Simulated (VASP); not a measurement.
A cell of Y (hcp) near equilibrium:

```
Y
1.0
    1.82839    -3.16686     0.00000
    1.82839     3.16686     0.00000
    0.00000     0.00000     5.64381
Y
2
Direct
  0.33333   0.66667   0.25000
  0.66667   0.33333   0.75000
```

Computed with PBE GGA, VASP's PBE PAW potentials (set 64) (plane waves; VASP).

| run | ΔE (meV/atom) | σxx | σyy | σzz | largest shear component, with its sign (GPa) | largest force (eV/Å) |
|---|---|---|---|---|---|---|
| as it is | 0.0 | 0.02 | 0.02 | 0.02 | 0.00 | 0.000 |
| after one change | 1.9 | -0.30 | -1.23 | -0.27 | 0.00 | 0.024 |
Stress is in GPa, positive when the cell is compressed.

Question: Which change was made?
A. atom 2 (Y) moved by -0.025 Å along y
B. uniaxial strain of -1.5 % along x
C. uniaxial strain of +1.5 % along y
D. atom 1 (Y) moved by 0.075 Å along x

Answer: C, uniaxial strain of +1.5 % along y

The compound is Y in the hcp structure.
